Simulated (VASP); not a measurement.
All values below come from r2SCAN meta-GGA, VASP's PBE PAW potentials (set 64) (plane waves; VASP).

VASP input:

INCAR:
```
ISMEAR = 0
IBRION = 2
ALGO = Normal
NELM = 100   ! most electronic steps
SYSTEM = CaO
ISIF = 3
LMIXTAU = .TRUE.
NSW = 60
METAGGA = R2SCAN
ENCUT = 530
PREC = Accurate
EDIFFG = -0.01
EDIFF = 1E-6
LCHARG = .FALSE.
SIGMA = 0.05
LWAVE = .FALSE.
LREAL = .FALSE.   ! projection in real space or not
LASPH = .TRUE.   ! aspherical one-centre terms
```

### POSCAR
```
CaO
1
    0.0000000000     2.4050000000     2.4050000000
    2.4050000000     0.0000000000     2.4050000000
    2.4050000000     2.4050000000     0.0000000000
Ca O
1 1
Direct
  0.0000000000   0.0000000000   0.0000000000
  0.5000000000   0.5000000000   0.5000000000
```

KPOINTS:
```
Automatic mesh
0
Gamma
9 9 9
0 0 0
```

POTCAR, in this order: Ca_sv O (PBE.64 set). Program: vasp_std.

Output of the run:

OSZICAR:
```
       N       E                     dE             d eps       ncg     rms          rms(c)
DAV:   1     0.127358712052E+03    0.12736E+03   -0.89449E+03   840   0.141E+03
DAV:   2    -0.179500766969E+02   -0.14531E+03   -0.13799E+03   972   0.353E+02
DAV:   3    -0.250083382600E+02   -0.70583E+01   -0.70042E+01  1104   0.791E+01
DAV:   4    -0.252713842674E+02   -0.26305E+00   -0.26273E+00  1256   0.136E+01
DAV:   5    -0.252747113230E+02   -0.33271E-02   -0.33265E-02  1020   0.159E+00    0.769E+00
DAV:   6    -0.194692707606E+02    0.58054E+01   -0.55674E+00  1008   0.310E+01    0.277E+00
DAV:   7    -0.195477103847E+02   -0.78440E-01   -0.14914E+00  1144   0.120E+01    0.234E+00
DAV:   8    -0.204269434783E+02   -0.87923E+00   -0.18554E+00  1080   0.149E+01    0.228E+00
DAV:   9    -0.193555746602E+02    0.10714E+01   -0.86185E-01  1208   0.109E+01    0.256E-01
DAV:  10    -0.194544673725E+02   -0.98893E-01   -0.70886E-02   984   0.320E+00    0.122E-01
DAV:  11    -0.194547387166E+02   -0.27134E-03   -0.13336E-03  1168   0.361E-01    0.122E-01
DAV:  12    -0.194547379638E+02    0.75279E-06   -0.29786E-05  1076   0.432E-02    0.120E-01
DAV:  13    -0.194538019533E+02    0.93601E-03   -0.37330E-03  1056   0.748E-01    0.808E-02
DAV:  14    -0.194545277679E+02   -0.72581E-03   -0.52788E-04   848   0.306E-01    0.707E-02
DAV:  15    -0.194544268554E+02    0.10091E-03   -0.29060E-04   988   0.148E-01    0.319E-02
DAV:  16    -0.194544426388E+02   -0.15783E-04   -0.19166E-05   880   0.561E-02    0.302E-02
DAV:  17    -0.194544289781E+02    0.13661E-04   -0.49420E-05   864   0.762E-02    0.331E-03
DAV:  18    -0.194544354420E+02   -0.64639E-05   -0.36636E-06   948   0.217E-02    0.335E-03
DAV:  19    -0.194544335504E+02    0.18916E-05   -0.46504E-07   532   0.105E-02    0.216E-03
DAV:  20    -0.194544354288E+02   -0.18783E-05   -0.63298E-07   452   0.753E-03    0.384E-04
DAV:  21    -0.194544349559E+02    0.47288E-06   -0.10808E-07   432   0.408E-03
   1 F= -.19454435E+02 E0= -.19454435E+02  d E =-.194544E+02
```

### OUTCAR
```
------------------------ aborting loop because EDIFF is reached ----------------------------------------
  FORCE on cell =-STRESS in cart. coord.  units (eV):
  Direction    XX          YY          ZZ          XY          YZ          ZX
  --------------------------------------------------------------------------------------
  Total       -0.0076573     -0.0076573     -0.0076573     -0.0000000     -0.0000000      0.0000000
  in kB       -0.4409698     -0.4409698     -0.4409698     -0.0000000     -0.0000000      0.0000000
  external PRESSURE =      -0.4409698 kB  Pullay stress =       0.0000000 kB
  volume of cell :       27.82
      direct lattice vectors                 reciprocal lattice vectors
     0.000000000  2.405000000  2.405000000    -0.207900208  0.207900208  0.207900208
     2.405000000  0.000000000  2.405000000     0.207900208 -0.207900208  0.207900208
     2.405000000  2.405000000  0.000000000     0.207900208  0.207900208 -0.207900208
  FREE ENERGIE OF THE ION-ELECTRON SYSTEM (eV)
  ---------------------------------------------------
  free  energy   TOTEN  =       -19.4544349559 eV

  energy  without entropy=      -19.4544349559  energy(sigma->0) =      -19.45443496

 reached required accuracy - stopping structural energy minimisation
```
(Selected blocks of OUTCAR.)

**OUTCAR**
```
 val. band max:        2.0023452192   @ k =   0.0000   0.0000   0.0000

 cond. band min:       6.2498371511   @ k =   0.4444   0.4444   0.0000


 Fermi energy:         2.3519161877

 k-point     1 :       0.0000    0.0000    0.0000
  band No.  band energies     occupation
      1     -37.0632      2.00000
      2     -16.9567      2.00000
      3     -16.9567      2.00000
      4     -16.9566      2.00000
      5     -14.4668      2.00000
      6       2.0023      2.00000
      7       2.0023      2.00000
      8       2.0023      2.00000
      9       7.4117      0.00000
     10       8.8498      0.00000
     11       8.8498      0.00000
     12       8.8498      0.00000

 k-point     2 :       0.1111    0.0000    0.0000
  band No.  band energies     occupation
      1     -37.0515      2.00000
      2     -17.1492      2.00000
      3     -16.9626      2.00000
      4     -16.9626      2.00000
      5     -14.2672      2.00000
      6       1.5854      2.00000
      7       1.8363      2.00000
      8       1.8363      2.00000
      9       7.9615      0.00000
     10       8.8081      0.00000
     11       9.0646      0.00000
     12       9.0646      0.00000

 k-point     3 :       0.2222    0.0000    0.0000
  band No.  band energies     occupation
      1     -37.0219      2.00000
      2     -17.5478      2.00000
      3     -16.9776      2.00000
      4     -16.9776      2.00000
      5     -13.8487      2.00000
      6       0.7239      2.00000
      7       1.4538      2.00000
      8       1.4538      2.00000
      9       8.8103      0.00000
     10       9.2402      0.00000
     11       9.6465      0.00000
     12       9.6465      0.00000

 k-point     4 :       0.3333    0.0000    0.0000
  band No.  band energies     occupation
      1     -36.9880      2.00000
      2     -17.9151      2.00000
      3     -16.9945      2.00000
      4     -16.9945      2.00000
      5     -13.4563      2.00000
      6      -0.0754      2.00000
...
```

The compound is CaO in the rock salt structure. The relaxation stopped at its first step, since the starting cell already met the force criterion (EDIFFG). The conduction band minimum is the lowest on the 9×9×9 mesh, which does not contain the X point (0.5, 0.5, 0).
